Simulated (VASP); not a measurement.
Method: r2SCAN meta-GGA, VASP's PBE PAW potentials (set 64) (plane waves; VASP).

The input files of a VASP run:

### INCAR
```
SYSTEM  =  FeCo
PREC  =  Accurate; ENCUT  =  400; LREAL  =  F
LASPH  =  T
EDIFF  =  1E-6; NELM  =  100; ALGO  =  Normal
LMAXMIX  =  4; LMIXTAU  =  T
ISMEAR  =  0; SIGMA  =  0.05
METAGGA  =  R2SCAN
ISPIN  =  2
ISIF  =  2
LWAVE  =  F; LCHARG  =  F; LORBIT  =  11
```

POSCAR:
```
FeCo
5.665860
  0.4999999742   0.0000000000   0.0000000000
  0.0000000000   0.4999999742   0.0000000000
  0.0000000000   0.0000000000   0.4999999742
Fe Co
1 1
Direct
  0.0000000000   0.0000000000   0.0000000000
  0.5000000000   0.5000000000   0.5000000000
```

**KPOINTS**
```
Automatic mesh
0
Gamma
14 14 14
0 0 0
```

POTCAR, in this order: Fe Co (PBE.64 set). Program: vasp_std. The INCAR's line for the spin-polarised start is left out here.

File OSZICAR:
```
...
DAV:  57    -0.264549626285E+02   -0.42319E-02   -0.60270E-04  8724   0.381E-01    0.233E+00
DAV:  58    -0.264537520551E+02    0.12106E-02   -0.41490E-05  7718   0.113E-01    0.233E+00
DAV:  59    -0.264464813523E+02    0.72707E-02   -0.81486E-04  8775   0.528E-01    0.233E+00
DAV:  60    -0.264692903600E+02   -0.22809E-01   -0.92202E-03  8716   0.193E+00    0.238E+00
DAV:  61    -0.264775527744E+02   -0.82624E-02   -0.16374E-03  8479   0.589E-01    0.246E+00
DAV:  62    -0.264506522584E+02    0.26901E-01   -0.11491E-02  8268   0.184E+00    0.231E+00
DAV:  63    -0.264431406936E+02    0.75116E-02   -0.21536E-03  9118   0.767E-01    0.231E+00
DAV:  64    -0.264627060584E+02   -0.19565E-01   -0.73115E-03  8844   0.165E+00    0.230E+00
DAV:  65    -0.264246158051E+02    0.38090E-01   -0.22706E-02  8256   0.272E+00    0.230E+00
DAV:  66    -0.263641967534E+02    0.60419E-01   -0.62089E-02  8790   0.497E+00    0.232E+00
DAV:  67    -0.263672090900E+02   -0.30123E-02   -0.30350E-03  6265   0.725E-01    0.232E+00
DAV:  68    -0.263699464966E+02   -0.27374E-02   -0.10638E-04  8538   0.192E-01    0.232E+00
DAV:  69    -0.263437689498E+02    0.26178E-01   -0.80528E-03  8088   0.182E+00    0.247E+00
DAV:  70    -0.263746103570E+02   -0.30841E-01   -0.10092E-02  8075   0.215E+00    0.230E+00
DAV:  71    -0.264339341531E+02   -0.59324E-01   -0.47786E-02  8238   0.422E+00    0.230E+00
DAV:  72    -0.265154077991E+02   -0.81474E-01   -0.10132E-01  8499   0.548E+00    0.290E+00
DAV:  73    -0.265534602886E+02   -0.38052E-01   -0.22145E-02  9220   0.207E+00    0.328E+00
DAV:  74    -0.265453136633E+02    0.81466E-02   -0.16045E-03  7807   0.613E-01    0.320E+00
DAV:  75    -0.265075697134E+02    0.37744E-01   -0.16634E-02  8521   0.192E+00    0.279E+00
DAV:  76    -0.264764623105E+02    0.31107E-01   -0.14511E-02  9033   0.187E+00    0.249E+00
DAV:  77    -0.264552475567E+02    0.21215E-01   -0.77403E-03  8619   0.143E+00    0.239E+00
DAV:  78    -0.264587861981E+02   -0.35386E-02   -0.46838E-04  7705   0.344E-01    0.239E+00
DAV:  79    -0.264603274584E+02   -0.15413E-02   -0.52995E-05  8911   0.119E-01    0.240E+00
DAV:  80    -0.264439634291E+02    0.16364E-01   -0.36644E-03  8084   0.106E+00    0.238E+00
DAV:  81    -0.264566059907E+02   -0.12643E-01   -0.30603E-03  8065   0.102E+00    0.239E+00
DAV:  82    -0.264482679397E+02    0.83381E-02   -0.96723E-04  7808   0.581E-01    0.237E+00
DAV:  83    -0.264473717578E+02    0.89618E-03   -0.42484E-05  7864   0.768E-02    0.237E+00
DAV:  84    -0.264468386710E+02    0.53309E-03   -0.44763E-06  4209   0.332E-02    0.237E+00
DAV:  85    -0.264589004814E+02   -0.12062E-01   -0.19904E-03  8055   0.800E-01    0.240E+00
DAV:  86    -0.264030448431E+02    0.55856E-01   -0.45636E-02  8218   0.387E+00    0.229E+00
DAV:  87    -0.264003605067E+02    0.26843E-02   -0.18384E-03  6411   0.522E-01    0.229E+00
DAV:  88    -0.264022903019E+02   -0.19298E-02   -0.76336E-05  8036   0.171E-01    0.229E+00
DAV:  89    -0.263959721694E+02    0.63181E-02   -0.46633E-04  8647   0.424E-01    0.230E+00
DAV:  90    -0.264012803329E+02   -0.53082E-02   -0.55494E-04  8225   0.482E-01    0.231E+00
DAV:  91    -0.263891611751E+02    0.12119E-01   -0.17186E-03  8731   0.805E-01    0.232E+00
DAV:  92    -0.263935012890E+02   -0.43401E-02   -0.23399E-04  8763   0.308E-01    0.232E+00
DAV:  93    -0.263936736224E+02   -0.17233E-03   -0.62603E-06  6142   0.311E-02    0.232E+00
DAV:  94    -0.263954072723E+02   -0.17336E-02   -0.33437E-05  8249   0.110E-01    0.232E+00
DAV:  95    -0.264013264422E+02   -0.59192E-02   -0.60869E-04  8758   0.436E-01    0.231E+00
DAV:  96    -0.264050245878E+02   -0.36981E-02   -0.10669E-03  9538   0.531E-01    0.229E+00
DAV:  97    -0.263960404470E+02    0.89841E-02   -0.37693E-03  9001   0.117E+00    0.228E+00
DAV:  98    -0.263804415284E+02    0.15599E-01   -0.49564E-03  8957   0.133E+00    0.233E+00
DAV:  99    -0.263743945697E+02    0.60470E-02   -0.87268E-04  9115   0.465E-01    0.236E+00
DAV: 100    -0.263807614683E+02   -0.63669E-02   -0.59879E-04  8023   0.497E-01
   1 F= -.26380761E+02 E0= -.26378765E+02  d E =-.399309E-02  mag=     1.8066
```

The electronic loop did not converge. What happens with NELM = 200, ALGO = All?

Self-consistency was reached.
File OSZICAR:
```
...
CGA:   7    -0.253345668799E+02   -0.69156E+01   -0.68105E+01  1560   0.350E+01   0.410E+00
CGA:   8    -0.256212912037E+02   -0.28672E+00   -0.25944E+00  1560   0.153E+01   0.268E+00
CGA:   9    -0.261746398417E+02   -0.55335E+00   -0.57242E+00  1560   0.951E+00  -0.114E+00
CGA:  10    -0.262362721527E+02   -0.61632E-01   -0.60821E-01  1560   0.470E+00   0.862E-02
CGA:  11    -0.263165117557E+02   -0.80240E-01   -0.80256E-01  1560   0.228E+00   0.534E-03
CGA:  12    -0.263483963411E+02   -0.31885E-01   -0.31124E-01  1560   0.331E+00  -0.376E-02
CGA:  13    -0.263801751164E+02   -0.31779E-01   -0.31278E-01  1560   0.110E+00   0.200E-02
CGA:  14    -0.264023430915E+02   -0.22168E-01   -0.22969E-01  1560   0.500E+00  -0.144E-01
CGA:  15    -0.264585750410E+02   -0.56232E-01   -0.57015E-01  1560   0.183E+01   0.434E-01
CGA:  16    -0.266235165900E+02   -0.16494E+00   -0.16346E+00  1560   0.529E+01  -0.398E+00
CGA:  17    -0.266298799722E+02   -0.63634E-02   -0.64534E-02  1560   0.731E+01  -0.693E-01
CGA:  18    -0.266431526490E+02   -0.13273E-01   -0.13302E-01  1560   0.885E+01  -0.756E-02
CGA:  19    -0.266927958290E+02   -0.49643E-01   -0.49626E-01  1560   0.142E+02   0.365E+00
CGA:  20    -0.266968990749E+02   -0.41032E-02   -0.41025E-02  1560   0.141E+02   0.557E-01
CGA:  21    -0.266998974578E+02   -0.29984E-02   -0.29970E-02  1560   0.137E+02  -0.197E-01
CGA:  22    -0.267023272970E+02   -0.24298E-02   -0.24306E-02  1560   0.132E+02  -0.217E-01
CGA:  23    -0.267044506817E+02   -0.21234E-02   -0.21246E-02  1560   0.126E+02  -0.191E-01
CGA:  24    -0.267065012145E+02   -0.20505E-02   -0.20509E-02  1560   0.120E+02   0.222E-01
CGA:  25    -0.267089017441E+02   -0.24005E-02   -0.24013E-02  1560   0.113E+02   0.110E-01
SDA:  26    -0.267621520331E+02   -0.53250E-01   -0.66998E-01  1560   0.882E+01  -0.826E+01
CGA:  27    -0.272600930679E+02   -0.49794E+00   -0.49756E+00  1560   0.105E+01   0.239E+00
CGA:  28    -0.277156379965E+02   -0.45554E+00   -0.45219E+00  1560   0.913E+00  -0.154E-01
CGA:  29    -0.278088158035E+02   -0.93178E-01   -0.93112E-01  1560   0.578E+00   0.426E-02
CGA:  30    -0.279033815876E+02   -0.94566E-01   -0.94527E-01  1560   0.259E+00   0.645E-02
CGA:  31    -0.279524976507E+02   -0.49116E-01   -0.46130E-01  1560   0.257E+00   0.291E-01
CGA:  32    -0.279876824744E+02   -0.35185E-01   -0.35253E-01  1560   0.653E-01  -0.173E-02
CGA:  33    -0.280128058280E+02   -0.25123E-01   -0.25141E-01  1560   0.192E-01  -0.498E-03
CGA:  34    -0.280180241351E+02   -0.52183E-02   -0.52222E-02  1560   0.108E-01  -0.216E-04
CGA:  35    -0.280194314918E+02   -0.14074E-02   -0.14102E-02  1560   0.529E-02   0.982E-04
CGA:  36    -0.280202523636E+02   -0.82087E-03   -0.81999E-03  1560   0.135E-02   0.147E-03
CGA:  37    -0.280207664965E+02   -0.51413E-03   -0.50478E-03  1560   0.341E-03   0.435E-04
CGA:  38    -0.280208873027E+02   -0.12081E-03   -0.12272E-03  1560   0.265E-03  -0.106E-04
CGA:  39    -0.280209198729E+02   -0.32570E-04   -0.32691E-04  1560   0.135E-03   0.169E-05
CGA:  40    -0.280209447681E+02   -0.24895E-04   -0.24867E-04  1560   0.491E-04   0.139E-04
CGA:  41    -0.280209646320E+02   -0.19864E-04   -0.18979E-04  1560   0.325E-04   0.525E-05
CGA:  42    -0.280209687839E+02   -0.41519E-05   -0.41315E-05  1560   0.168E-04  -0.257E-06
CGA:  43    -0.280209729921E+02   -0.42081E-05   -0.40460E-05  1560   0.580E-05   0.310E-05
SDA:  44    -0.280209741327E+02   -0.11406E-05   -0.11990E-05  1560   0.270E-05   0.280E-05
SDA:  45    -0.280209748760E+02   -0.74325E-06   -0.83751E-06  1560   0.906E-05  -0.817E-06
   1 F= -.28020975E+02 E0= -.28020556E+02  d E =-.837572E-03  mag=     4.7890
```

The structure comes from a computed database's FeCo entry (Pm-3m); how it stands against other phases isn't given here.
